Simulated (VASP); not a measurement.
**A VASP 6.6.1 single-point calculation on KH**

INCAR

```
ISIF = 2
PREC = Accurate
LREAL = .FALSE.
GGA = PS
EDIFF = 1E-7
LWAVE = .FALSE.
SIGMA = 0.01
NBANDS = 18
NSW = 0
ENCUT = 520
ISMEAR = 0
LASPH = .TRUE.
NELM = 70
IBRION = -1
LCHARG = .FALSE.
```

KPOINTS

```
KPOINTS created by Atomic Simulation Environment
0
Gamma
1 1 1
0 0 0
```

POSCAR

```
K  H
 1.0000000000000000
     4.7372069432983244    0.0000000000287986    0.0000000000000000
    -2.3686034716741027    4.1025415558659786   -0.0000000000000000
    -0.0000000000000000   -0.0000000000000000    5.6235538971238617
 K   H
   2   2
Cartesian
 -0.0000000000166268  2.7350277039202520 -0.3514862707308585
  2.3686034716408488  1.3675138519745254  2.4602906778310722
 -0.0000000000166268  2.7350277039202520  2.4603189821523066
  2.3686034716408488  1.3675138519745254  5.2720959307142365
```

The recommended PBE PAW datasets give the neutral cell 20 valence electrons.

Command

```
mpirun -np 1 vasp_std
```

OSZICAR

```
N       E                     dE             d eps       ncg     rms          rms(c)
DAV:   1     0.119498157731E+03    0.11950E+03   -0.87813E+03    36   0.907E+02
DAV:   2    -0.217539599133E+01   -0.12167E+03   -0.11896E+03    36   0.275E+02
DAV:   3    -0.118600687299E+02   -0.96847E+01   -0.96547E+01    64   0.574E+01
DAV:   4    -0.122625097731E+02   -0.40244E+00   -0.40236E+00    56   0.110E+01
DAV:   5    -0.122809559346E+02   -0.18446E-01   -0.18445E-01    56   0.128E+00    0.405E+00
DAV:   6    -0.115262191052E+02    0.75474E+00   -0.11959E+00    38   0.288E+00    0.163E+00
DAV:   7    -0.113686089757E+02    0.15761E+00   -0.80483E-01    56   0.218E+00    0.663E-01
DAV:   8    -0.113868536215E+02   -0.18245E-01   -0.53847E-02    44   0.103E+00    0.240E-01
DAV:   9    -0.113878519953E+02   -0.99837E-03   -0.31632E-03    56   0.214E-01    0.108E-01
DAV:  10    -0.113882415858E+02   -0.38959E-03   -0.44458E-04    40   0.948E-02    0.149E-02
DAV:  11    -0.113883009369E+02   -0.59351E-04   -0.73342E-05    48   0.312E-02    0.114E-02
DAV:  12    -0.113883067949E+02   -0.58580E-05   -0.99292E-06    40   0.148E-02    0.147E-03
DAV:  13    -0.113883071691E+02   -0.37424E-06   -0.12863E-06    48   0.357E-03    0.151E-03
DAV:  14    -0.113883073850E+02   -0.21581E-06   -0.19649E-07    32   0.139E-03    0.344E-04
DAV:  15    -0.113883073715E+02    0.13412E-07   -0.21930E-08    24   0.618E-04
   1 F= -.11388307E+02 E0= -.11388307E+02  d E =-.405960E-29
```

Standard output (part)

```
POSCAR found type information on POSCAR K H
 POSCAR found :  2 types and       4 ions
 LDA part: xc-table for (Slater+PW92), standard interpolation
 POSCAR, INCAR and KPOINTS ok, starting setup
 WAVECAR not read
 entering main loop
```

It converged. Results: gap between bands v and c on the k mesh 5.91 eV; least direct gap on the k mesh 5.91 eV; pressure -4.0 GPa. Band v is the last that the valence electrons fill when counted band by band, and c is the next.

Task: What is wrong with this input?

Result: One k point for a small cell. On sound settings PBEsol gives a gap of 3.34 eV on its mesh and a pressure of -0.4 GPa for the intended cell. This run's energy (σ→0) differs from it by -472 meV an atom.

Time and hardware: the VASP run behind this (4 atoms in its input) took 6.6 s of wall time on one MPI rank of Intel Xeon Platinum 8488C. The host was shared, so the time is rough.
